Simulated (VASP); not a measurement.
# Sr3Be (Fm-3m) in VASP: further runs

Sr3Be is run at these levels: PBEsol; tasks: single point, relaxation of cell and atoms.

Everything below comes from runs of VASP 6.6.1. Logs are shortened: lines on timing, memory, paths and dates and some standing lists are left out, and cuts for length are marked.

## (1) The cell of the first run

Symmetry: Fm-3m, No. 225, cubic system. Conventional cell: a = 8.329 Å, b = 8.329 Å, c = 8.329 Å, α = 90.00°, β = 90.00°, γ = 90.00°. Be (site symmetry m-3m) has 14 Sr at 3.61 to 4.16 Å within 4.7 Å. Within 4.7 Å of Sr (site symmetry m-3m) lie 8 Sr at 3.61 Å and 6 Be at 4.16 Å. Sr (site symmetry -43m) has 4 Be at 3.61 Å and 10 Sr at 3.61 to 4.16 Å within 4.7 Å.

## (2) Single point, PBEsol

Input file INCAR:

```
SYSTEM = Sr3Be
ALGO = Normal
EDIFF = 1E-7
ENCUT = 520
GGA = PS
ISIF = 2
ISMEAR = -1
LASPH = .TRUE.
LCHARG = .FALSE.
LREAL = .FALSE.
LWAVE = .FALSE.
NBANDS = 24
NELM = 80
PREC = Accurate
SIGMA = 0.1
```

Input file KPOINTS:

```
k-points
0
G
  5 5 5
  0 0 0
```

Input file POSCAR:

```
Sr3Be
1.0
    0.0000000000      4.1646552008      4.1646552008
    4.1646552008      0.0000000000      4.1646552008
    4.1646552008      4.1646552008      0.0000000000
Be Sr
1 3
Direct
    0.0000000000      0.0000000000      0.0000000000
    0.5000000000      0.5000000000      0.5000000000
    0.2500000000      0.2500000000      0.2500000000
    0.7500000000      0.7500000000      0.7500000000
```

Potentials or basis: VASP PAW PBE potentials, release 64 (Be, Sr_sv).

The run is started by

```bash
$ cat potpaw_PBE.64/Be/POTCAR potpaw_PBE.64/Sr_sv/POTCAR > POTCAR
$ mpirun -np 1 vasp_std > vasp.out
```

OUTCAR:

```text
SYSTEM = Sr3Be
   EDIFF = 1E-7
   ENCUT = 520
   GGA = PS
   ISIF = 2
   ISMEAR = -1
   LASPH = .TRUE.
   LREAL = .FALSE.
   NELM = 80
   PREC = Accurate

 ion  position               nearest neighbor table
   1  0.000  0.000  0.000-   4 3.61   4 3.61   4 3.61   3 3.61   4 3.61   3 3.61   3 3.61   3 3.61

   2  0.500  0.500  0.500-   3 3.61   3 3.61   3 3.61   3 3.61   4 3.61   4 3.61   4 3.61   4 3.61

   3  0.250  0.250  0.250-   1 3.61   1 3.61   1 3.61   1 3.61   2 3.61   2 3.61   2 3.61   2 3.61
                             4 4.16   4 4.16   4 4.16   4 4.16   4 4.16   4 4.16
   4  0.750  0.750  0.750-   2 3.61   2 3.61   2 3.61   1 3.61   2 3.61   1 3.61   1 3.61   1 3.61
                             3 4.16   3 4.16   3 4.16   3 4.16   3 4.16   3 4.16

  LATTYP: Found a face centered cubic cell.
 ALAT       =     8.3293104016

  Lattice vectors:

 A1 = (   0.0000000000,   4.1646552008,   4.1646552008)
 A2 = (   4.1646552008,   0.0000000000,   4.1646552008)
 A3 = (   4.1646552008,   4.1646552008,   0.0000000000)

Analysis of symmetry for initial positions (statically):
=====================================================================
 Subroutine PRICEL returns:
 Original cell was already a primitive cell.

 Routine SETGRP: Setting up the symmetry group for a
 face centered cubic supercell.

 Subroutine GETGRP returns: Found 48 space group operations
 (whereof 48 operations were pure point group operations)
 out of a pool of 48 trial point group operations.

The static configuration has the point symmetry O_h .

Analysis of symmetry for dynamics (positions and initial velocities):
=====================================================================
 Subroutine PRICEL returns:
 Original cell was already a primitive cell.

 Routine SETGRP: Setting up the symmetry group for a
 face centered cubic supercell.

 Subroutine GETGRP returns: Found 48 space group operations
 (whereof 48 operations were pure point group operations)
 out of a pool of 48 trial point group operations.

The dynamic configuration has the point symmetry O_h .

 Subroutine INISYM returns: Found 48 space group operations
 (whereof 48 operations are pure point group operations),
 and found     1 'primitive' translations

----------------------------------------------------------------------------------------

                                     Primitive cell

  volume of cell :     144.4665

  direct lattice vectors                    reciprocal lattice vectors
     0.000000000  4.164655201  4.164655201    -0.120057958  0.120057958  0.120057958
     4.164655201  0.000000000  4.164655201     0.120057958 -0.120057958  0.120057958
     4.164655201  4.164655201  0.000000000     0.120057958  0.120057958 -0.120057958

  length of vectors
     5.889711868  5.889711868  5.889711868     0.207946483  0.207946483  0.207946483

  position of ions in fractional coordinates (direct lattice)
     0.000000000  0.000000000  0.000000000
     0.500000000  0.500000000  0.500000000
     0.250000000  0.250000000  0.250000000
     0.750000000  0.750000000  0.750000000

  ion indices of the primitive-cell ions
   primitive index   ion index
                 1           1
                 2           2
                 3           3
                 4           4

----------------------------------------------------------------------------------------

 KPOINTS: k-points

Automatic generation of k-mesh.
 Grid dimensions read from file:
 generate k-points for:    5    5    5

 Generating k-lattice:

  Cartesian coordinates                     Fractional coordinates (reciprocal lattice)
    -0.024011592  0.024011592  0.024011592     0.200000000  0.000000000  0.000000000
     0.024011592 -0.024011592  0.024011592     0.000000000  0.200000000  0.000000000
     0.024011592  0.024011592 -0.024011592     0.000000000  0.000000000  0.200000000

  Length of vectors
     0.041589297  0.041589297  0.041589297

  Shift w.r.t. Gamma in fractional coordinates (k-lattice)
     0.000000000  0.000000000  0.000000000

 Subroutine IBZKPT returns following result:
 ===========================================

 Found     10 irreducible k-points:

 Following reciprocal coordinates:
            Coordinates               Weight
  0.000000  0.000000  0.000000      1.000000
  0.200000  0.000000  0.000000      8.000000
  0.400000  0.000000  0.000000      8.000000
  0.200000  0.200000  0.000000      6.000000
  0.400000  0.200000  0.000000     24.000000
 -0.400000  0.200000  0.000000     24.000000
 -0.200000  0.200000  0.000000     12.000000
  0.400000  0.400000  0.000000      6.000000
 -0.400000  0.400000  0.000000     12.000000
 -0.400000  0.400000  0.200000     24.000000
   k-points           NKPTS =     10   k-points in BZ     NKDIM =     10   number of bands    NBANDS=     24
   number of dos      NEDOS =    301   number of ions     NIONS =      4
   total plane-waves  NPLWV = 110592
   dimension x,y,z NGX =    48 NGY =   48 NGZ =   48
   dimension x,y,z NGXF=    96 NGYF=   96 NGZF=   96
   ions per type =               1   3
   NGX,Y,Z   is equivalent  to a cutoff of  13.55, 13.55, 13.55 a.u.
   NGXF,Y,Z  is equivalent  to a cutoff of  27.10, 27.10, 27.10 a.u.
 SYSTEM =  Sr3Be
   PREC   = accura    normal or accurate (medium, high low for compatibility)
   ISTART =      0    job   : 0-new  1-cont  2-samecut
   ICHARG =      2    charge: 1-file 2-atom 10-const
   ISPIN  =      1    spin polarized calculation?
   LNONCOLLINEAR =      F non collinear calculations
   LSORBIT =      F    spin-orbit coupling
   LASPH  =      T    aspherical Exc in radial PAW
   ENCUT  =  520.0 eV  38.22 Ry    6.18 a.u.  10.95 10.95 10.95*2*pi/ulx,y,z
   NELM   =     80;   NELMIN=  2; NELMDL= -5     # of ELM steps
   EDIFF  = 0.1E-06   stopping-criterion for ELM
   LREAL  =      F    real-space projection
   EDIFFG = 0.1E-05   stopping-criterion for IOM
   NSW    =      0    number of steps for IOM
   IBRION =     -1    ionic relax: 0-MD 1-quasi-New 2-CG
   NFREE  =      0    steps in history (QN), initial steepest desc. (CG)
   ISIF   =      2    stress and relaxation
   ISYM   =      2    0-nonsym 1-usesym 2-fastsym
   POTIM  = 0.5000    time-step for ionic-motion
   TEBEG  =    0.0;   TEEND  =   0.0 temperature during run
   PSTRESS=    0.0 pullay stress
   NELECT =      32.0000    total number of electrons
   NUPDOWN=      -1.0000    fix difference up-down
   EMIN   =  10.00;   EMAX   =-10.00  energy-range for DOS
   EFERMI =   0.00;   METHOD = LEGACY
   ISMEAR =    -1;   SIGMA  =   0.10  broadening in eV -4-tet -1-fermi 0-gaus
   EFERMI_NEDOS =   21; number of points for ismear=-14 and -15
   IALGO  =     38    algorithm
   IMIX   =      4    mixing-type and parameters
     AMIX     =   0.40;   BMIX     =  1.00
     AMIX_MAG =   1.60;   BMIX_MAG =  1.00
  volume/ion in A,a.u.               =      36.12       243.73
  Fermi-wavevector in a.u.,A,eV,Ry     =   0.990533  1.871837 13.349442  0.981156
  Thomas-Fermi vector in A             =   2.122210
   LORBIT       =      0    0 simple, 1 ext, 2 COOP (PROOUT), +10 PAW based schemes
   GGA     = PS    functional components
   LHFCALC =     F    Hartree Fock is set to
   AEXX    =    0.0000 exact exchange contribution
   IVDW    =     0    specifies the selected vdW correction
   LEPSILON=     F    determine dielectric tensor
   LRPA    =     F    only Hartree local field effects (RPA)
 non-spin polarized calculation
  energy-cutoff  :      520.00
  volume of cell :      144.47
 maximum number of plane-waves:      3912
 NGX is ok and might be reduce to    48
   NGX = 21   NGY = 21   NGZ = 21

 number of electron      32.0000000 magnetization

 Free energy of the ion-electron system (eV)
  ---------------------------------------------------
  ext. energy  EPLUGINS =         0.00000000
  ---------------------------------------------------
  free energy    TOTEN  =        -7.55255621 eV

  energy without entropy =       -7.41690321  energy(sigma->0) =       -7.48472971

 E-fermi :   2.1951     XC(G=0):  -8.2956

 val. band max:        2.1945014595   @ k =   0.2000   0.2000   0.0000
 cond. band min:       2.2360808895   @ k =   0.0000   0.0000   0.0000
 fundamental gap:      0.0415794300
 Fermi energy:         2.1951474439

 k-point     1 :       0.0000    0.0000    0.0000
  band No.  band energies     occupation
      1     -34.1427      2.00000
      2     -33.7424      2.00000
      3     -33.7300      2.00000
      4     -16.2691      2.00000
      5     -16.2691      2.00000
      6     -16.2691      2.00000
[... 16 lines left out ...]
     23       6.3925      0.00000
     24       6.3925      0.00000

 k-point     2 :       0.2000    0.0000    0.0000
  band No.  band energies     occupation
      1     -34.1405      2.00000
      2     -33.7427      2.00000
      3     -33.7320      2.00000
      4     -16.2822      2.00000
      5     -16.2822      2.00000
      6     -16.2772      2.00000
[... 16 lines left out ...]
     23       5.2750      0.00000
     24       5.8339      0.00000

 k-point     3 :       0.4000    0.0000    0.0000
  band No.  band energies     occupation
      1     -34.1371      2.00000
      2     -33.7416      2.00000
      3     -33.7368      2.00000
      4     -16.3014      2.00000
      5     -16.3014      2.00000
      6     -16.2773      2.00000
[... 16 lines left out ...]
     23       5.0996      0.00000
     24       5.0996      0.00000
[... 136 lines left out ...]
 k-point     9 :      -0.4000    0.4000    0.0000
  band No.  band energies     occupation
      1     -34.1345      2.00000
      2     -33.7428      2.00000
      3     -33.7383      2.00000
      4     -16.3415      2.00000
      5     -16.3367      2.00000
      6     -16.2361      2.00000
[... 16 lines left out ...]
     23       4.7013      0.00000
     24       5.4707      0.00000

 k-point    10 :      -0.4000    0.4000    0.2000
  band No.  band energies     occupation
      1     -34.1349      2.00000
      2     -33.7418      2.00000
      3     -33.7388      2.00000
      4     -16.3438      2.00000
      5     -16.3020      2.00000
      6     -16.2657      2.00000
[... 16 lines left out ...]
     23       4.7134      0.00000
     24       5.2030      0.00000

------------------------ aborting loop because EDIFF is reached ----------------------------------------

  FORCE on cell =-STRESS in cart. coord.  units (eV):
  Direction    XX          YY          ZZ          XY          YZ          ZX
  --------------------------------------------------------------------------------------
  -------------------------------------------------------------------------------------
  Total       -0.1546225     -0.1546225     -0.1546225     -0.0000000     -0.0000000     -0.0000000
  in kB       -1.7148106     -1.7148106     -1.7148106     -0.0000000     -0.0000000     -0.0000000
  external PRESSURE =      -1.7148106 kB  Pullay stress =       0.0000000 kB

 VOLUME and BASIS-vectors are now :
 -----------------------------------------------------------------------------
  energy-cutoff  :      520.00
  volume of cell :      144.47
      direct lattice vectors                 reciprocal lattice vectors
     0.000000000  4.164655201  4.164655201    -0.120057958  0.120057958  0.120057958
     4.164655201  0.000000000  4.164655201     0.120057958 -0.120057958  0.120057958
     4.164655201  4.164655201  0.000000000     0.120057958  0.120057958 -0.120057958

 POSITION                                       TOTAL-FORCE (eV/Angst)
 -----------------------------------------------------------------------------------
      0.00000      0.00000      0.00000         0.000000      0.000000     -0.000000
      4.16466      4.16466      4.16466         0.000000      0.000000     -0.000000
      2.08233      2.08233      2.08233         0.000000      0.000000      0.000000
      6.24698      6.24698      6.24698        -0.000000     -0.000000     -0.000000
 -----------------------------------------------------------------------------------
    total drift:                               -0.000000     -0.000000     -0.000000

  FREE ENERGIE OF THE ION-ELECTRON SYSTEM (eV)
  ---------------------------------------------------
  free  energy   TOTEN  =        -7.5525562066 eV

  energy  without entropy=       -7.4169032057  energy(sigma->0) =       -7.48472971
```

It took 57 s on 1 thread of Intel Xeon Platinum 8259CL at 2.50GHz (Skylake/Cascade Lake), shared host; peak memory 0.31 GiB.

What came out:

```yaml
Free_energy: -7.5526 eV
Pressure: -0.2 GPa
```

Levels at points of the mesh, in eV from the Fermi level:
| k point | band 12 | band 13 | band 14 | band 15 | band 16 | band 17 | band 18 | band 19 | band 20 | band 21 |
| --- | --- | --- | --- | --- | --- | --- | --- | --- | --- | --- |
| (0.00, 0.00, 0.00) | -17.87 | -4.40 | -0.16 | -0.16 | -0.16 | 0.04 | 0.04 | 1.30 | 1.30 | 1.30 |

Caveat: the PAW data sets were made with another functional, which shifts forces and pressure a little.

## (3) Single point, PBEsol

This run uses another cell than the first one, of 35.76 Å³/atom.

Input file INCAR:

```
ALGO = Normal ; EDIFF = 1E-6
ENCUT = 600 ; GGA = PS
GGA_COMPAT = F ; ISIF = 2
ISMEAR = -1 ; LASPH = T
LCHARG = T ; LELF = T
LREAL = F ; LVHAR = T
LWAVE = F ; NBANDS = 24
NELM = 120 ; PREC = Accurate
SIGMA = 0.1
```

Input file KPOINTS:

```
k-points
0
Gamma
  6 6 6
```

Input file POSCAR:

```
Sr3Be
1.0
    0.0000000000      4.1508648508      4.1508648508
    4.1508648508      0.0000000000      4.1508648508
    4.1508648508      4.1508648508      0.0000000000
Be Sr
1 3
Direct
    0.0000000000      0.0000000000      0.0000000000
    0.5000000000      0.5000000000      0.5000000000
    0.2500000000      0.2500000000      0.2500000000
    0.7500000000      0.7500000000      0.7500000000
```

Potentials or basis: VASP PAW PBE potentials, release 64 (Be, Sr_sv).

The run is started by

```bash
$ cat potpaw_PBE.64/Be/POTCAR potpaw_PBE.64/Sr_sv/POTCAR > POTCAR
$ mpirun -np 1 vasp_std > vasp.out
```

OUTCAR:

```text
EDIFF = 1E-6
   ENCUT = 600
   GGA = PS
   ISIF = 2
   ISMEAR = -1
   LASPH = T
   LREAL = F
   NELM = 120
   PREC = Accurate

 ion  position               nearest neighbor table
   1  0.000  0.000  0.000-   4 3.59   4 3.59   4 3.59   3 3.59   4 3.59   3 3.59   3 3.59   3 3.59

   2  0.500  0.500  0.500-   3 3.59   3 3.59   3 3.59   3 3.59   4 3.59   4 3.59   4 3.59   4 3.59

   3  0.250  0.250  0.250-   1 3.59   1 3.59   1 3.59   1 3.59   2 3.59   2 3.59   2 3.59   2 3.59
                             4 4.15   4 4.15   4 4.15   4 4.15   4 4.15   4 4.15
   4  0.750  0.750  0.750-   2 3.59   2 3.59   2 3.59   1 3.59   2 3.59   1 3.59   1 3.59   1 3.59
                             3 4.15   3 4.15   3 4.15   3 4.15   3 4.15   3 4.15

  LATTYP: Found a face centered cubic cell.
 ALAT       =     8.3017297016

  Lattice vectors:

 A1 = (   0.0000000000,   4.1508648508,   4.1508648508)
 A2 = (   4.1508648508,   0.0000000000,   4.1508648508)
 A3 = (   4.1508648508,   4.1508648508,   0.0000000000)

Analysis of symmetry for initial positions (statically):
=====================================================================
 Subroutine PRICEL returns:
[... 164 lines left out ...]

 E-fermi :   2.2074     XC(G=0):  -8.3301

 val. band max:        2.1856265366   @ k =   0.3333   0.3333   0.0000
 cond. band min:       2.2630992618   @ k =   0.0000   0.0000   0.0000
 fundamental gap:      0.0774727252
 Fermi energy:         2.2074223116

 k-point     1 :       0.0000    0.0000    0.0000
  band No.  band energies     occupation
      1     -34.0832      2.00000
      2     -33.6814      2.00000
      3     -33.6688      2.00000
      4     -16.2148      2.00000
      5     -16.2148      2.00000
      6     -16.2148      2.00000
[... 421 lines left out ...]
     23       4.7250      0.00000
     24       5.4829      0.00000

------------------------ aborting loop because EDIFF is reached ----------------------------------------

  FORCE on cell =-STRESS in cart. coord.  units (eV):
  Direction    XX          YY          ZZ          XY          YZ          ZX
  --------------------------------------------------------------------------------------
  -------------------------------------------------------------------------------------
  Total        0.0622570      0.0622570      0.0622570      0.0000000      0.0000000      0.0000000
  in kB        0.6973536      0.6973536      0.6973536      0.0000000      0.0000000      0.0000000
  external PRESSURE =       0.6973536 kB  Pullay stress =       0.0000000 kB

 VOLUME and BASIS-vectors are now :
 -----------------------------------------------------------------------------
  energy-cutoff  :      600.00
  volume of cell :      143.04
      direct lattice vectors                 reciprocal lattice vectors
     0.000000000  4.150864851  4.150864851    -0.120456825  0.120456825  0.120456825
     4.150864851  0.000000000  4.150864851     0.120456825 -0.120456825  0.120456825
     4.150864851  4.150864851  0.000000000     0.120456825  0.120456825 -0.120456825

 POSITION                                       TOTAL-FORCE (eV/Angst)
 -----------------------------------------------------------------------------------
      0.00000      0.00000      0.00000        -0.000000     -0.000000      0.000000
      4.15086      4.15086      4.15086        -0.000000     -0.000000     -0.000000
      2.07543      2.07543      2.07543         0.000000     -0.000000     -0.000000
      6.22630      6.22630      6.22630         0.000000      0.000000      0.000000
 -----------------------------------------------------------------------------------
    total drift:                               -0.000000     -0.000000     -0.000000

  FREE ENERGIE OF THE ION-ELECTRON SYSTEM (eV)
  ---------------------------------------------------
  free  energy   TOTEN  =        -7.5601467587 eV

  energy  without entropy=       -7.4390072139  energy(sigma->0) =       -7.49957699
```

stdout:

```text
POSCAR found type information on POSCAR BeSr
 POSCAR found :  2 types and       4 ions
 scaLAPACK will be used
 -----------------------------------------------------------------------------
|                                                                             |
|                                                                             |
|     You enforced a specific xc type in the INCAR file but a different       |
|     I HOPE YOU KNOW WHAT YOU ARE DOING!                                     |
|                                                                             |
 -----------------------------------------------------------------------------

 LDA part: xc-table for (Slater+PW92), standard interpolation
 POSCAR, INCAR and KPOINTS ok, starting setup
 FFT: planning ... GRIDC
 FFT: planning ... GRID_SOFT
 FFT: planning ... GRID
 WAVECAR not read
 entering main loop
```

It took 65 s on 1 thread of Intel Xeon Platinum 8488C (Sapphire Rapids), shared host; peak memory 0.34 GiB.

Results:

```
Free energy            : -7.5601 eV
Pressure               : 0.1 GPa
Band gap on the k mesh : zero (bands 16 and 17 overlap by 0.10 eV)
```

Caveat: the PAW data sets were made with another functional, which shifts forces and pressure a little.

[end of part 1 of 2]

The gap in the log of VASP goes by the Fermi energy; the results here count the filled bands.